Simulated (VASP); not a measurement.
Calculation: PBE GGA, VASP's PBE PAW potentials (set 64) (plane waves; VASP 6.6.1).

The input files of a VASP run:

**INCAR**
```
! general
SYSTEM  = Rb
PREC    = Accurate
ENCUT   = 300
LREAL   = .False.
LASPH   = .True.

! electronic loop
EDIFF   = 1E-6
NELM    = 100
ALGO    = Normal
LMAXMIX = 4

! smearing
ISMEAR  = 1
SIGMA   = 0.136

! functional
GGA     = PE

! ions
ISIF    = 2

! output
LWAVE   = .False.
LCHARG  = .False.
```

File POSCAR:
```
Rb
1.0
  7.7744330000   0.0000000000   0.0000000000
  3.8872160000   6.7328560000   0.0000000000
  0.0000000000   0.0000000000  16.8930000000
Rb
4
Cartesian
 10.1345250848   4.2481089589   7.6310073180
  6.2473126386   2.0038258699   6.0000050610
  6.2473126386   2.0038258699  10.8929949390
  6.2473161925   6.4923987808   9.2619926820
```

### KPOINTS
```
Automatic mesh
0
Gamma
4 4 1
0 0 0
```

POTCAR, in this order: Rb_sv (PBE.64 set). Program: vasp_std.

Output

File OSZICAR:
```
       N       E                     dE             d eps       ncg     rms          rms(c)
DAV:   1     0.273067096599E+03    0.27307E+03   -0.96109E+03   208   0.710E+02
DAV:   2     0.439537553415E+02   -0.22911E+03   -0.22773E+03   260   0.199E+02
DAV:   3    -0.175816530370E+01   -0.45712E+02   -0.45649E+02   264   0.839E+01
DAV:   4    -0.307594905206E+01   -0.13178E+01   -0.13166E+01   218   0.188E+01
DAV:   5    -0.312207718972E+01   -0.46128E-01   -0.46102E-01   276   0.298E+00    0.222E+00
DAV:   6    -0.301491592294E+01    0.10716E+00   -0.15329E-01   188   0.141E+00    0.114E+00
DAV:   7    -0.297044242011E+01    0.44474E-01   -0.17378E-01   206   0.123E+00    0.221E-01
DAV:   8    -0.296888550339E+01    0.15569E-02   -0.14230E-02   212   0.458E-01    0.115E-01
DAV:   9    -0.296950764258E+01   -0.62214E-03   -0.23198E-03   194   0.213E-01    0.588E-02
DAV:  10    -0.296965667022E+01   -0.14903E-03   -0.15149E-03   194   0.116E-01    0.305E-02
DAV:  11    -0.296948615575E+01    0.17051E-03   -0.58432E-04   176   0.587E-02    0.225E-02
DAV:  12    -0.296970453283E+01   -0.21838E-03   -0.38187E-04   194   0.535E-02    0.133E-02
DAV:  13    -0.297008771764E+01   -0.38318E-03   -0.11748E-04   182   0.335E-02    0.844E-03
DAV:  14    -0.297029788686E+01   -0.21017E-03   -0.93800E-05   176   0.285E-02    0.424E-03
DAV:  15    -0.297032297392E+01   -0.25087E-04   -0.24286E-05   124   0.149E-02    0.163E-03
DAV:  16    -0.297033169304E+01   -0.87191E-05   -0.67273E-06   124   0.595E-03    0.869E-04
DAV:  17    -0.297033288892E+01   -0.11959E-05   -0.11249E-06   160   0.286E-03    0.398E-04
DAV:  18    -0.297033297841E+01   -0.89486E-07   -0.71359E-08   124   0.102E-03
   1 F= -.29703330E+01 E0= -.29661738E+01  d E =-.124775E-01
```

### OUTCAR
```
------------------------ aborting loop because EDIFF is reached ----------------------------------------
  FORCE on cell =-STRESS in cart. coord.  units (eV):
  Direction    XX          YY          ZZ          XY          YZ          ZX
  --------------------------------------------------------------------------------------
  Total       -0.2695824     -0.2695824     -0.1289650      0.0000000     -0.0000000     -0.0000000
  in kB       -0.4884581     -0.4884580     -0.2336725      0.0000000     -0.0000000     -0.0000000
  external PRESSURE =      -0.4035295 kB  Pullay stress =       0.0000000 kB
  volume of cell :      884.25
      direct lattice vectors                 reciprocal lattice vectors
     7.774433000  0.000000000  0.000000000     0.128626744 -0.074262681  0.000000000
     3.887216000  6.732856000  0.000000000     0.000000000  0.148525381  0.000000000
     0.000000000  0.000000000 16.893000000     0.000000000  0.000000000  0.059196117
 POSITION                                       TOTAL-FORCE (eV/Angst)
 -----------------------------------------------------------------------------------
     10.13453      4.24811      7.63101         0.000000     -0.000000      0.035687
      6.24731      2.00383      6.00001         0.000000      0.000000      0.000602
      6.24731      2.00383     10.89299         0.000000      0.000000     -0.000602
      6.24732      6.49240      9.26199        -0.000000      0.000000     -0.035687
 -----------------------------------------------------------------------------------
    total drift:                                0.000001     -0.000001      0.000000
  FREE ENERGIE OF THE ION-ELECTRON SYSTEM (eV)
  ---------------------------------------------------
  free  energy   TOTEN  =        -2.9703329784 eV

  energy  without entropy=       -2.9578555017  energy(sigma->0) =       -2.96617382
```
(Selected blocks of OUTCAR.)

OUTCAR:
```
 val. band max:       -1.2378265657   @ k =   0.5000   0.2500   0.0000

 cond. band min:      -1.1563119264   @ k =   0.5000   0.2500   0.0000


 Fermi energy:        -1.1983882218

 k-point     1 :       0.0000    0.0000    0.0000
  band No.  band energies     occupation
      1     -30.4561      2.00000
      2     -30.4551      2.00000
      3     -30.2611      2.00000
      4     -30.2570      2.00000
      5     -14.5508      2.00000
      6     -14.5400      2.00000
      7     -14.5400      2.00000
      8     -14.5357      2.00000
      9     -14.5357      2.00000
     10     -14.5191      2.00000
     11     -14.3633      2.00000
     12     -14.3633      2.00000
     13     -14.3549      2.00000
     14     -14.3518      2.00000
     15     -14.3142      2.00000
     16     -14.3142      2.00000
     17      -2.7856      2.00000
     18      -1.5971      2.00027
     19      -0.5038     -0.00000
     20       0.0430     -0.00000
     21       0.0430     -0.00000
     22       0.3576     -0.00000

 k-point     2 :       0.2500   -0.0000    0.0000
  band No.  band energies     occupation
      1     -30.4561      2.00000
      2     -30.4551      2.00000
      3     -30.2606      2.00000
      4     -30.2576      2.00000
      5     -14.5518      2.00000
      6     -14.5414      2.00000
      7     -14.5395      2.00000
      8     -14.5358      2.00000
      9     -14.5357      2.00000
     10     -14.5193      2.00000
     11     -14.3661      2.00000
     12     -14.3637      2.00000
     13     -14.3568      2.00000
     14     -14.3433      2.00000
     15     -14.3180      2.00000
     16     -14.3124      2.00000
     17      -2.5350      2.00000
     18      -1.3960      2.05937
     19      -0.7814     -0.00013
     20      -0.3280     -0.00000
     21      -0.1634     -0.00000
     22      -0.0411     -0.00000

 k-point     3 :       0.5000   -0.0000    0.0000
  band No.  band energies     occupation
      1     -30.4561      2.00000
...
```

At this cut-off the stress carries a Pulay error, which pulls relaxed volumes low. The cell holds a wide vacuum, so values per volume refer to the whole cell.

The cell is a hypothetical four-layer slab of bcc Rb with vacuum, its in-plane lattice scaled by 0.985 and its atoms held fixed. The slab is a metal: the space between the printed valence and conduction band edges comes from the coarse 4 × 4 mesh and is no band gap.
